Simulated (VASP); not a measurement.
# BiMo: structure and properties in VASP

What structure does BiMo take at this level, and what are its properties? The steps: relaxing cell and atoms (PBEsol), second relaxation, single point with fields (PBEsol), band structure (PBEsol), density of states (PBEsol), electric field gradients (PBEsol), core levels (PBEsol) and self-consistent run (PBEsol) with a changed input. The cell is invented: it takes the structure of COD entry 1539074, MoP (space group 187 there), with some of its atoms replaced by other elements, volume scaled by an estimate. It may not be a known or stable phase.

Calculated with VASP 6.6.1; PBEsol; plane waves and PAW (Bi_d, Mo_sv); invented cell.

## (1) Starting point

Before any relaxation, the start is as follows. The structure is hexagonal, space group P-6m2 (No. 187). The conventional cell has a = 3.370 Å, b = 3.370 Å, c = 3.337 Å, α = 90.00°, β = 90.00°, γ = 120.00°. Bi has 6 Mo at 2.56 Å nearest. Nearest to Mo lie 6 Bi at 2.56 Å. It derives from MoP. It takes the structure of COD entry 1539074, MoP (space group 187 there), with some of its atoms replaced by other elements, volume scaled by an estimate. Farther neighbours are not listed.

## (2) Relaxing cell and atoms (PBEsol)

Properties are meant for the cell that this level of theory prefers, so cell and atoms are relaxed first (ISIF = 3) until forces and stress are small; EDIFFG sets the threshold. PBEsol restores the gradient expansion of exchange and is tuned for the cells of solids.

INCAR reads:

```
SYSTEM = BiMo
PREC = Accurate
ENCUT = 400
EDIFF = 1E-06
NELM = 100
ISMEAR = -1
SIGMA = 0.05
LREAL = .FALSE.
ALGO = Normal
GGA = PS
LORBIT = 11
LWAVE = .FALSE.
LCHARG = .FALSE.
IBRION = 2
NSW = 60
ISIF = 3
EDIFFG = -0.01
```

POSCAR reads:

```
BiMo
1.0
    3.3703970000      0.0000000000      0.0000000000
   -1.6851990000      2.9188500000      0.0000000000
    0.0000000000      0.0000000000      3.3369340000
Bi Mo
1 1
Direct
    0.3333333300      0.6666666700      0.5000000000
    0.0000000000      0.0000000000      0.0000000000
```

KPOINTS reads:

```
Automatic mesh
0
Gamma
8 8 7
0 0 0
```

Potentials, in the order of the species: Bi_d and Mo_sv (PBE family, release 64).

Launch:

```sh
mpirun -np 1 vasp_std
```

Output:

```text
[banner, memory and clock lines left out]
running    1 mpi-ranks, on    1 nodes
 distrk:  each k-point on    1 cores,    1 groups
 distr:  one band on    1 cores,    1 groups

 POSCAR found type information on POSCAR BiMo
 POSCAR found :  2 types and       2 ions
|                                                                             |
|               ----> ADVICE to this user running VASP <----                  |
|                                                                             |
|     You enforced a specific xc type in the INCAR file but a different       |
|     [... a line on the potential file left out ...]
|     I HOPE YOU KNOW WHAT YOU ARE DOING!                                     |
|                                                                             |

 LDA part: xc-table for (Slater+PW92), standard interpolation
 POSCAR, INCAR and KPOINTS ok, starting setup
 FFT: planning ... GRIDC
 FFT: planning ... GRID_SOFT
 FFT: planning ... GRID
 WAVECAR not read
 entering main loop
       N       E                     dE             d eps       ncg     rms          rms(c)
DAV:   1     0.270762858352E+03    0.27076E+03   -0.13912E+04  1440   0.179E+03
DAV:   2     0.259973951698E+01   -0.26816E+03   -0.26330E+03  1474   0.480E+02
DAV:   3    -0.130488811795E+02   -0.15649E+02   -0.15105E+02  1780   0.121E+02
DAV:   4    -0.134500698284E+02   -0.40119E+00   -0.39794E+00  1716   0.178E+01
DAV:   5    -0.134594337834E+02   -0.93640E-02   -0.93592E-02  1782   0.275E+00    0.207E+01
DAV:   6    -0.131512174375E+02    0.30822E+00   -0.85011E-01  1534   0.830E+00    0.840E+00
DAV:   7    -0.130857221556E+02    0.65495E-01   -0.90307E-02  1838   0.453E+00    0.331E+00
DAV:   8    -0.130765455904E+02    0.91766E-02   -0.15722E-02  2156   0.128E+00    0.185E-01
DAV:   9    -0.130759709815E+02    0.57461E-03   -0.22438E-03  1578   0.725E-01    0.295E-02
DAV:  10    -0.130759638754E+02    0.71061E-05   -0.71297E-05  2036   0.101E-01    0.185E-02
DAV:  11    -0.130759612693E+02    0.26061E-05   -0.10718E-05  1784   0.413E-02    0.494E-03
DAV:  12    -0.130759618548E+02   -0.58551E-06   -0.73914E-07   856   0.102E-02
   1 F= -.13075962E+02 E0= -.13072234E+02  d E =-.130760E+02
 curvature:   0.00 expect dE= 0.000E+00 dE for cont linesearch  0.000E+00
 trial: gam= 0.00000 g(F)=  0.118E-42 g(S)=  0.128E+02 ort = 0.000E+00 (trialstep = 0.100E+01)
 search vector abs. value=  0.128E+02
 bond charge predicted
       N       E                     dE             d eps       ncg     rms          rms(c)
DAV:   1    -0.264973876887E+03   -0.25190E+03   -0.83825E+03  1490   0.140E+03    0.374E+02
DAV:   2    -0.549752633812E+02    0.21000E+03   -0.97886E+02  1618   0.244E+02    0.161E+02
DAV:   3    -0.221491657480E+02    0.32826E+02   -0.58734E+01  1582   0.607E+01    0.112E+02
DAV:   4    -0.110387662990E+02    0.11110E+02   -0.37074E+01  1540   0.566E+01    0.513E+01
DAV:   5    -0.114702445216E+02   -0.43148E+00   -0.48593E+00  1638   0.138E+01    0.205E+01
DAV:   6    -0.107074126389E+02    0.76283E+00   -0.55144E+00  1606   0.135E+01    0.125E+01
DAV:   7    -0.106126335813E+02    0.94779E-01   -0.25432E-01  1544   0.267E+00    0.794E+00
DAV:   8    -0.106138726181E+02   -0.12390E-02   -0.33157E-02  1664   0.113E+00    0.664E-01
DAV:   9    -0.106129407215E+02    0.93190E-03   -0.46284E-03  1924   0.538E-01    0.371E-01
DAV:  10    -0.106107006426E+02    0.22401E-02   -0.85410E-03  1688   0.517E-01    0.265E-02
DAV:  11    -0.106107267002E+02   -0.26058E-04   -0.24358E-04  1506   0.970E-02    0.316E-02
DAV:  12    -0.106107144809E+02    0.12219E-04   -0.35850E-05  1716   0.327E-02    0.720E-03
DAV:  13    -0.106107154221E+02   -0.94120E-06   -0.23468E-06  1196   0.835E-03
   2 F= -.10610715E+02 E0= -.10588222E+02  d E =0.246525E+01
[... from here on, the cycles between the ionic steps are left out ...]
   3 F= -.14451347E+02 E0= -.14446418E+02  d E =-.137539E+01
   4 F= -.14540159E+02 E0= -.14535603E+02  d E =-.146420E+01
   5 F= -.14552933E+02 E0= -.14548555E+02  d E =-.147697E+01
   6 F= -.14552804E+02 E0= -.14548398E+02  d E =-.147684E+01
   7 F= -.14556147E+02 E0= -.14551695E+02  d E =-.334324E-02
   8 F= -.14564261E+02 E0= -.14559575E+02  d E =-.114569E-01
   9 F= -.14571624E+02 E0= -.14561798E+02  d E =-.188203E-01
  10 F= -.14571596E+02 E0= -.14561078E+02  d E =-.187921E-01
  11 F= -.14565650E+02 E0= -.14553561E+02  d E =0.594562E-02
 trial-energy change:    0.005946  1 .order    0.005877   -0.002518    0.014271
 step:   0.3670(harm=  0.3747)  dis= 0.00000  next Energy=   -14.571780 (dE=-0.185E-03)
 bond charge predicted
       N       E                     dE             d eps       ncg     rms          rms(c)
DAV:   1    -0.146873306559E+02   -0.12168E+00   -0.34929E+00  1566   0.251E+01    0.266E+00
DAV:   2    -0.145883267264E+02    0.99004E-01   -0.34150E-01  1480   0.649E+00    0.691E-01
DAV:   3    -0.145744310164E+02    0.13896E-01   -0.33566E-02  1776   0.234E+00    0.328E-01
DAV:   4    -0.145717797163E+02    0.26513E-02   -0.10500E-02  1850   0.137E+00    0.164E-01
DAV:   5    -0.145717688998E+02    0.10816E-04   -0.81656E-04  1752   0.250E-01    0.329E-02
DAV:   6    -0.145717851641E+02   -0.16264E-04   -0.50455E-05  2016   0.671E-02    0.105E-02
DAV:   7    -0.145717866994E+02   -0.15353E-05   -0.33703E-06  1366   0.167E-02    0.213E-03
DAV:   8    -0.145717870226E+02   -0.32316E-06   -0.33668E-07   746   0.659E-03
  12 F= -.14571787E+02 E0= -.14561001E+02  d E =-.191338E-03
 curvature:  -0.32 expect dE=-0.103E-05 dE for cont linesearch -0.578E-07
 trial: gam=-0.04239 g(F)=  0.346E-42 g(S)=  0.325E-05 ort = 0.176E-04 (trialstep = 0.207E+01)
 search vector abs. value=  0.482E-05
 reached required accuracy - stopping structural energy minimisation
```

Elapsed: 83 s, on 1 MPI rank of Intel Xeon Platinum 8488C (Sapphire Rapids), shared host; peak memory 0.15 GiB.

Lines that name or quote the potential files are left out of all logs, and their timing lines are given in words.

Parts of OUTCAR (step 2):

```text
ion  position               nearest neighbor table
   1  0.333  0.667  0.500-   2 2.56   2 2.56   2 2.56   2 2.56   2 2.56   2 2.56
   2  0.000  0.000  0.000-   1 2.56   1 2.56   1 2.56   1 2.56   1 2.56   1 2.56

  LATTYP: Found a hexagonal cell.
 ALAT       =     3.3703970000
 C/A-ratio  =     0.9900714960

 Subroutine GETGRP returns: Found 12 space group operations
 (whereof 12 operations were pure point group operations)

The static configuration has the point symmetry D_3h.

 Found     40 irreducible k-points:

   k-points           NKPTS =     40   k-points in BZ     NKDIM =     40   number of bands    NBANDS=     18

   dimension x,y,z NGX =    24 NGY =   24 NGZ =   24
   dimension x,y,z NGXF=    48 NGYF=   48 NGZF=   48

   ENCUT  =  400.0 eV  29.40 Ry    5.42 a.u.   5.50  5.50  5.44*2*pi/ulx,y,z

   NELECT =      29.0000    total number of electrons

 k-points in reciprocal lattice and weights: Automatic mesh
   0.00000000  0.00000000  0.00000000       0.002
   0.12500000  0.00000000  0.00000000       0.013
   0.25000000  0.00000000  0.00000000       0.013
   0.37500000  0.00000000  0.00000000       0.013
   0.50000000  0.00000000  0.00000000       0.007
   0.12500000  0.12500000  0.00000000       0.013
   0.25000000  0.12500000  0.00000000       0.027
   0.37500000  0.12500000  0.00000000       0.027
   0.25000000  0.25000000  0.00000000       0.013
[...]
0.25000000  0.25000000  0.42857143       0.027
   0.37500000  0.25000000  0.42857143       0.027

 average (electrostatic) potential at core
       1 -99.5841       2 -70.2547

 E-fermi :  11.1089

 k-point     1 :       0.0000    0.0000    0.0000
  band No.  band energies     occupation
    ...
     12       9.4312      2.00000
     13       9.4312      2.00000
     14       9.6792      2.00000
     15      11.0839      1.24530
     16      11.0839      1.24528
     17      15.5155      0.00000
     18      16.5086      0.00000

 k-point     2 :       0.1250    0.0000    0.0000
  band No.  band energies     occupation
    ...
     11       8.3672      2.00000
     12       8.9764      2.00000
     13       9.0424      2.00000
     14       9.6405      2.00000
     15      11.0611      1.44472
     16      12.0396      0.00000
     17      13.9828      0.00000
     18      15.6791      0.00000

 k-point     3 :       0.2500    0.0000    0.0000
  band No.  band energies     occupation
    ...
     11       7.4724      2.00000
     12       8.3223      2.00000
     13       8.8518      2.00000
     14      10.2144      2.00000
     15      11.0074      1.76787
     16      12.4527      0.00000
     17      13.6107      0.00000
     18      14.2814      0.00000

  Total        0.0081572      0.0081572      0.0012409     -0.0000000     -0.0000000     -0.0000000
  in kB        0.3189372      0.3189374      0.0485174     -0.0000001     -0.0000000     -0.0000000
  external PRESSURE =       0.2287973 kB  Pullay stress =       0.0000000 kB

  energy-cutoff  :      400.00
  volume of cell :       40.98
      direct lattice vectors                 reciprocal lattice vectors
     3.464746892 -0.000000009  0.000000000     0.288621372  0.166635643 -0.000000000
    -1.732373968  3.000559442 -0.000000000     0.000000001  0.333271185 -0.000000000
    -0.000000000  0.000000000  3.941622728    -0.000000000  0.000000000  0.253702617

 POSITION                                       TOTAL-FORCE (eV/Angst)
 -----------------------------------------------------------------------------------
     -0.00000      2.00037      1.97081         0.000000     -0.000000     -0.000000
      0.00000      0.00000      0.00000        -0.000000      0.000000      0.000000
 -----------------------------------------------------------------------------------
    total drift:                                0.000017     -0.000005     -0.000000

  FREE ENERGIE OF THE ION-ELECTRON SYSTEM (eV)
  ---------------------------------------------------
  free  energy   TOTEN  =       -14.5717870226 eV

  energy  without entropy=      -14.5502146060  energy(sigma->0) =      -14.56100081

 reached required accuracy - stopping structural energy minimisation

 total charge
# of ion       s       p       d       tot
------------------------------------------
    1        1.420   1.651   9.989  13.059
    2        2.226   6.100   4.068  12.394
--------------------------------------------------
tot          3.646   7.750  14.057  25.453

[... 3 further parts left out ...]
```

CONTCAR:

```
BiMo
   1.00000000000000
     3.4647468923478004   -0.0000000088585379    0.0000000000000000
    -1.7323739678424717    3.0005594419149406   -0.0000000000000000
    -0.0000000000000000    0.0000000000000001    3.9416227284436212
  Bi              Mo
     1     1
Direct
     0.3333333300000021    0.6666666699999979    0.5000000000000000
     0.0000000000000000    0.0000000000000000    0.0000000000000000
```

This run has no spin polarisation. Its electron count is odd, so without a moment it is a metal by construction. The k-mesh is coarse for a metal. The PAW data sets were made with PBE, which is usual practice but a small mismatch for other functionals. After so large a change of volume the plane waves of the start cell no longer fit, so the final stress carries a basis-set error. The run keeps the 12 symmetry operations of its start, so it cannot find a distortion of lower symmetry.

The steps of the relaxation:

| step | energy less that of the first step (eV) | largest force (eV/Å) | pressure (GPa) | volume (Å³) |
| --- | --- | --- | --- | --- |
| 1 | 0.0000 | 0.0000 | 64.03 | 32.83 |
| 2 | 2.4652 | 0.0000 | -25.68 | 74.69 |
| 3 | -1.3754 | 0.0000 | -9.12 | 45.16 |
| 4 | -1.4642 | 0.0000 | -3.67 | 43.00 |
| 5 | -1.4770 | 0.0000 | 0.09 | 41.83 |
| 6 | -1.4768 | 0.0000 | -0.49 | 42.02 |
| 7 | -1.4802 | 0.0000 | -0.56 | 41.93 |
| 8 | -1.4883 | 0.0000 | -0.39 | 41.62 |
| 9 | -1.4957 | 0.0000 | 0.36 | 40.94 |
| 10 | -1.4956 | 0.0000 | 0.47 | 40.86 |
| 11 | -1.4897 | 0.0000 | -2.52 | 41.64 |
| 12 | -1.4958 | 0.0000 | 0.02 | 40.98 |

| cell as run | before | after | change |
| --- | --- | --- | --- |
| a (Å) | 3.370 | 3.465 | +2.8 % |
| b (Å) | 3.370 | 3.465 | +2.8 % |
| c (Å) | 3.337 | 3.942 | +18.1 % |
| volume (Å³/atom) | 16.41 | 20.49 | +24.8 % |

Final coordinates:

```
Bi Mo
1.0
     3.46475    0.00000    0.00000
    -1.73237    3.00056    0.00000
     0.00000    0.00000    3.94162
Bi Mo
1 1
Direct
  0.33333 0.66667 0.50000
  0.00000 0.00000 0.00000
```

Numbers from this step:

```yaml
electrons: 29
bands: 18
irreducible_k_points: 40
symmetry_operations: 12
free_energy_toten: -14.57 eV
energy_at_zero_smearing: -14.56 eV
fermi_energy: 11.11 eV
pressure: 0.02288 GPa
metallic_judged_on_the_points_sampled: yes
scf_cycles_over_all_ionic_steps: 102
```

It ends with forces that vanish by symmetry and a pressure of 0.02 GPa.

(Continued in part 2 of 4.)

[Lines on the potential files, build, host, timing and source positions are cut from VASP's logs without a mark.]

[Logs are printed without paths, hosts, clocks, repeated set-up lines and the standing remarks that a program may print on its own settings, such as how far it seeks lower states.]

[Hosts, paths, dates, database ids (printed as entryN), source tags and the programs' standing remarks are cut or masked in the printed files.]

[A measured line is paired with the nearest computed mode of its activity, which favours agreement.]

[In band tables of VASP the shares of atoms and orbitals are scaled to a sum of 1 inside the atoms' spheres.]
